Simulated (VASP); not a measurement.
**A VASP 6.6.1 single-point calculation on NaCl**

INCAR

```
GGA = PE
ISMEAR = -1
LASPH = .TRUE.
NBANDS = 14
ISIF = 2
LWAVE = .FALSE.
LCHARG = .FALSE.
SIGMA = 0.02
LREAL = .FALSE.
LDAUU = 4 4 4
ENCUT = 520
LDAUTYPE = 2
EDIFF = 1E-7
IBRION = -1
LDAU = .TRUE.
PREC = Accurate
LDAUL = 2 2 2
NELM = 77
NSW = 0
```

KPOINTS

```
KPOINTS created by Atomic Simulation Environment
0
Gamma
8 8 8
0 0 0
```

POSCAR

```
Na Cl
 1.0000000000000000
    -0.0000000000000000    2.8026988093201135    2.8026988093201135
     2.8026988093201135    0.0000000000000000    2.8026988093201135
     2.8026988093201135    2.8026988093201135   -0.0000000000000000
 Na  Cl
   1   1
Cartesian
 -0.0000000000000000 -0.0000000000000000 -0.0000000000000000
  2.8026988093201135  2.8026988093201135  2.8026988093201135
```

The recommended PBE PAW datasets give the neutral cell 14 valence electrons.

Command

```
mpirun -np 1 vasp_std
```

Predict the outcome of this run.

It converged. Results: gap between bands v and c on the k mesh 5.18 eV; least direct gap on the k mesh 5.18 eV; pressure 1.2 GPa. Band v is the last that the valence electrons fill when counted band by band, and c is the next.

OSZICAR

```
N       E                     dE             d eps       ncg     rms          rms(c)
DAV:   1     0.101851864884E+03    0.10185E+03   -0.70565E+03   812   0.989E+02
DAV:   2     0.130579143990E+01   -0.10055E+03   -0.92411E+02   924   0.280E+02
DAV:   3    -0.683239554796E+01   -0.81382E+01   -0.80917E+01  1028   0.726E+01
DAV:   4    -0.696136136252E+01   -0.12897E+00   -0.12891E+00   980   0.985E+00
DAV:   5    -0.696413745881E+01   -0.27761E-02   -0.27759E-02  1022   0.147E+00    0.216E+00
DAV:   6    -0.677535997282E+01    0.18878E+00   -0.31134E-01   998   0.327E+00    0.161E+00
DAV:   7    -0.676388567665E+01    0.11474E-01   -0.81011E-02  1072   0.165E+00    0.110E+00
DAV:   8    -0.676944361507E+01   -0.55579E-02   -0.97837E-03   920   0.856E-01    0.304E-01
DAV:   9    -0.676932159916E+01    0.12202E-03   -0.21933E-04   998   0.115E-01    0.162E-01
DAV:  10    -0.676943242774E+01   -0.11083E-03   -0.30751E-04   932   0.140E-01    0.661E-02
DAV:  11    -0.676942180981E+01    0.10618E-04   -0.19450E-05  1034   0.417E-02    0.143E-02
DAV:  12    -0.676942192969E+01   -0.11988E-06   -0.22429E-06   932   0.142E-02    0.140E-03
DAV:  13    -0.676942245558E+01   -0.52589E-06   -0.27916E-07   980   0.354E-03    0.351E-03
DAV:  14    -0.676942224937E+01    0.20621E-06   -0.48858E-08   712   0.126E-03    0.348E-04
DAV:  15    -0.676942225298E+01   -0.36098E-08   -0.32970E-09   562   0.570E-04
   1 F= -.67694223E+01 E0= -.67694223E+01  d E =-.552795E-12
```

One setting is odd (wrong count of Hubbard values), but here it hardly changes the result.

On sound settings PBE gives a gap of 5.18 eV on its mesh and a pressure of 1.2 GPa for the intended cell. This run's energy (σ→0) differs from it by 0 meV an atom.

The VASP run behind this (2 atoms in its input) took 8.6 s on one MPI rank of Intel Xeon 6975P-C. The host was shared with other jobs, which can slow a run.
